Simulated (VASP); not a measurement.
Crystal: NaTaO2.

```
CELL_PARAMETERS angstrom
2.93112 0.00000 0.00000
0.00000 4.90506 0.00000
0.00000 0.00000 6.43648
ATOMIC_POSITIONS crystal
Na 0.00000 0.00000 0.12364
Na 0.50000 0.50000 0.87636
Ta 0.00000 0.00000 0.62533
Ta 0.50000 0.50000 0.37467
O 0.50000 0.00000 0.41727
O 0.00000 0.50000 0.58273
O 0.50000 0.00000 0.82949
O 0.00000 0.50000 0.17051
```

The cell was built by a generator and needn't be a form met in nature.

```yaml
Program: VASP 6.6.1
Task: relaxation of cell and atoms
Functional: PBE
Potentials_or_basis: VASP PAW PBE potentials, release 64 (Na_pv, Ta_pv, O)
Cutoff: 520 eV
k_mesh: 5 × 3 × 2
Occupations: gaussian, width 0.15 eV
Spin: no spin polarisation
```

At the start: pressure 23.0 GPa; volume 11.57 Å³/atom.

How do energy, volume and symmetry change on relaxing?

Over 17 steps the energy falls by 380.3 meV/atom and the volume is 11.16 Å³/atom (-3.5 %); space group Pmmn (No. 59, to 0.05 Å).

The path:
```
step  energy change (eV)  largest force (eV/Å)  pressure (GPa)  volume (Å³)
   1              0.0000                4.3048           22.97        92.54
   2              0.8795                3.2350          -27.08       116.06
   3             -1.4742                1.3642           -8.75       101.55
   4             -1.4833                1.5214           -6.91       100.92
   5             -2.0541                1.0190           -5.21        96.22
   6             -2.3837                1.0718           -3.23        92.44
   7             -2.5027                1.3470            8.89        84.95
   8             -2.6291                1.0541            0.68        88.85
   9             -2.6417                1.1897            4.40        87.01
  10             -2.7786                0.9869            4.46        86.68
  11             -2.8078                0.9146            4.05        86.78
  12             -2.9700                0.4069           -2.49        90.03
  13             -2.9700                0.4432           -2.25        89.95
  14             -3.0221                0.2265            0.52        88.86
  15             -3.0227                0.2273            0.96        88.75
  16             -3.0415                0.0937            0.11        89.19
  17             -3.0421                0.0520           -0.34        89.28
```

Final structure:
```
CELL_PARAMETERS angstrom
2.94884 0.00000 0.00000
0.00000 4.32305 0.00000
0.00000 0.00000 7.00341
ATOMIC_POSITIONS crystal
Na 0.00000 0.00000 0.09484
Na 0.50000 0.50000 0.90516
Ta 0.00000 0.00000 0.60240
Ta 0.50000 0.50000 0.39760
O 0.50000 0.00000 0.35934
O 0.00000 0.50000 0.64066
O 0.50000 0.00000 0.82114
O 0.00000 0.50000 0.17886
```

Caveat: the k mesh is coarse (spacing up to 0.49 Å⁻¹), so the values aren't converged.

Run time: the PBE cell relaxation behind this (8 atoms in its input) took 76 s of wall time on 2 MPI ranks of Intel Xeon Platinum 8488C (Sapphire Rapids). The command was `mpirun -np 2 vasp_std > vasp.out`. The host was shared, so the time is rough.
